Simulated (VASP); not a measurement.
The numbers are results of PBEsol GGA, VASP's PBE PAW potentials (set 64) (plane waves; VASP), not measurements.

The input files of a VASP run:

File POSCAR:
```
Au
1
    0.0000000000     2.0400000000     2.0400000000
    2.0400000000     0.0000000000     2.0400000000
    2.0400000000     2.0400000000     0.0000000000
Au
1
Direct
  0.0000000000   0.0000000000   0.0000000000
```

### INCAR
```
# general
SYSTEM   =  Au
PREC     =  Accurate
ENCUT    =  480
LREAL    =  .FALSE.   # projection in real space or not
LASPH    =  .TRUE.   # aspherical one-centre terms

# electronic loop
EDIFF    =  1E-6   # SCF stop (eV)
NELM     =  100   # most electronic steps
ALGO     =  Normal
LMAXMIX  =  6   # l cut-off of mixed one-centre charges

# smearing
ISMEAR   =  1   # Methfessel-Paxton
SIGMA    =  0.1   # width (eV)

# functional
GGA      =  PS   # PBEsol

# ions
IBRION   =  2
NSW      =  60   # most ionic steps
ISIF     =  3   # ions, shape and volume
EDIFFG   =  -0.01

# output
LWAVE    =  .FALSE.
LCHARG   =  .FALSE.
```

### KPOINTS
```
K-points
0
Gamma
 14 14 14
```

POTCAR, in this order: Au (PBE.64 set). Program: vasp_std.

Output

**OSZICAR**
```
       N       E                     dE             d eps       ncg     rms          rms(c)
DAV:   1     0.386355787887E+02    0.38636E+02   -0.55790E+03  2120   0.101E+03
DAV:   2    -0.390182398090E+01   -0.42537E+02   -0.39279E+02  1949   0.191E+02
DAV:   3    -0.425862461488E+01   -0.35680E+00   -0.35660E+00  2183   0.179E+01
DAV:   4    -0.425965563952E+01   -0.10310E-02   -0.10310E-02  2171   0.101E+00
DAV:   5    -0.425966112166E+01   -0.54821E-05   -0.54832E-05  2117   0.707E-02    0.973E+00
DAV:   6    -0.394841336757E+01    0.31125E+00   -0.10140E+00  1910   0.978E+00    0.600E+00
DAV:   7    -0.392475942827E+01    0.23654E-01   -0.91944E-02  2005   0.287E+00    0.284E+00
DAV:   8    -0.392174095297E+01    0.30185E-02   -0.18959E-03  2018   0.504E-01    0.280E-01
DAV:   9    -0.392172823014E+01    0.12723E-04   -0.70747E-06  2043   0.312E-02    0.145E-02
DAV:  10    -0.392173158135E+01   -0.33512E-05   -0.10556E-06  1964   0.111E-02    0.160E-03
DAV:  11    -0.392173159281E+01   -0.11465E-07   -0.34120E-08   989   0.194E-03
   1 F= -.39217316E+01 E0= -.39218620E+01  d E =-.392173E+01
       N       E                     dE             d eps       ncg     rms          rms(c)
DAV:   1    -0.392212191521E+01   -0.39033E-03   -0.83987E-03  1909   0.103E+00    0.119E-01
DAV:   2    -0.392174173620E+01    0.38018E-03   -0.12796E-03  1887   0.348E-01    0.499E-02
DAV:   3    -0.392172377438E+01    0.17962E-04   -0.82434E-05  1939   0.840E-02    0.356E-02
DAV:   4    -0.392172270730E+01    0.10671E-05   -0.28612E-06  2006   0.145E-02    0.535E-04
DAV:   5    -0.392172270385E+01    0.34516E-08   -0.55282E-08   939   0.233E-03
   2 F= -.39217227E+01 E0= -.39218551E+01  d E =0.888897E-05
       N       E                     dE             d eps       ncg     rms          rms(c)
DAV:   1    -0.392189186384E+01   -0.16916E-03   -0.33064E-03  1909   0.647E-01    0.746E-02
DAV:   2    -0.392174124807E+01    0.15062E-03   -0.50492E-04  1884   0.219E-01    0.310E-02
DAV:   3    -0.392173469916E+01    0.65489E-05   -0.32406E-05  1910   0.526E-02    0.221E-02
DAV:   4    -0.392173536279E+01   -0.66363E-06   -0.11477E-06  1899   0.919E-03
   3 F= -.39217354E+01 E0= -.39218665E+01  d E =-.376997E-05
```

File OUTCAR:
```
------------------------ aborting loop because EDIFF is reached ----------------------------------------
  FORCE on cell =-STRESS in cart. coord.  units (eV):
  Direction    XX          YY          ZZ          XY          YZ          ZX
  --------------------------------------------------------------------------------------
  Total       -0.0018048     -0.0018048     -0.0018048     -0.0000000     -0.0000000      0.0000000
  in kB       -0.1701918     -0.1701918     -0.1701918     -0.0000000     -0.0000000      0.0000000
  external PRESSURE =      -0.1701918 kB  Pullay stress =       0.0000000 kB
  volume of cell :       16.99
      direct lattice vectors                 reciprocal lattice vectors
    -0.000000000  2.040457163  2.040457163    -0.245043125  0.245043125  0.245043125
     2.040457163  0.000000000  2.040457163     0.245043125 -0.245043125  0.245043125
     2.040457163  2.040457163  0.000000000     0.245043125  0.245043125 -0.245043125
 POSITION                                       TOTAL-FORCE (eV/Angst)
 -----------------------------------------------------------------------------------
      0.00000      0.00000      0.00000        -0.000000      0.000000     -0.000000
 -----------------------------------------------------------------------------------
    total drift:                               -0.000000     -0.000000     -0.000000
  FREE ENERGIE OF THE ION-ELECTRON SYSTEM (eV)
  ---------------------------------------------------
  free  energy   TOTEN  =        -3.9217353628 eV

  energy  without entropy=       -3.9221286866  energy(sigma->0) =       -3.92186647

 reached required accuracy - stopping structural energy minimisation
```
(Selected blocks of OUTCAR.)

CONTCAR:
```
Au
   1.00000000000000
    -0.0000000000000000    2.0404571628948878    2.0404571628948878
     2.0404571628948878    0.0000000000000000    2.0404571628948878
     2.0404571628948878    2.0404571628948878    0.0000000000000000
  Au
     1
Direct
     0.0000000000000000    0.0000000000000000    0.0000000000000000
```

File OUTCAR:
```
 val. band max:        9.2006177452   @ k =   0.5000   0.2857   0.1429

 cond. band min:       9.3462161996   @ k =   0.5000   0.3571   0.1429


 Fermi energy:         9.2745180945

 k-point     1 :       0.0000    0.0000    0.0000
  band No.  band energies     occupation
      1      -0.6248      2.00000
      2       4.6322      2.00000
      3       4.6322      2.00000
      4       4.6322      2.00000
      5       6.1707      2.00000
      6       6.1707      2.00000
      7      23.8232      0.00000
      8      27.8362      0.00000
      9      27.8362      0.00000

 k-point     2 :       0.0714    0.0000    0.0000
  band No.  band energies     occupation
      1      -0.4466      2.00000
      2       4.5736      2.00000
      3       4.6934      2.00000
      4       4.6934      2.00000
      5       6.1433      2.00000
      6       6.1433      2.00000
      7      24.0318      0.00000
      8      26.7321      0.00000
      9      28.0492      0.00000

 k-point     3 :       0.1429    0.0000    0.0000
  band No.  band energies     occupation
      1       0.0633      2.00000
      2       4.4437      2.00000
      3       4.8352      2.00000
      4       4.8352      2.00000
      5       6.1077      2.00000
      6       6.1077      2.00000
      7      24.1435      0.00000
      8      24.9617      0.00000
      9      28.6223      0.00000

 k-point     4 :       0.2143    0.0000    0.0000
  band No.  band energies     occupation
      1       0.8038      2.00000
      2       4.3917      2.00000
      3       4.9266      2.00000
      4       4.9266      2.00000
      5       6.2019      2.00000
      6       6.2019      2.00000
      7      21.8465      0.00000
      8      25.0213      0.00000
      9      29.2459      0.00000

 k-point     5 :       0.2857    0.0000    0.0000
  band No.  band energies     occupation
      1       1.5144      2.00000
      2       4.7212      2.00000
      3       4.8713      2.00000
...
```

Unless said otherwise, spin-orbit coupling is left out, though it shifts the bands of the heavy elements here.

The compound is Au in the fcc structure. This run relaxes it. Au is a metal with no gap: the space between the printed "val. band max" and "cond. band min" only reflects the finite k-mesh. Symmetry was kept, so distortions that lower it aren't found.
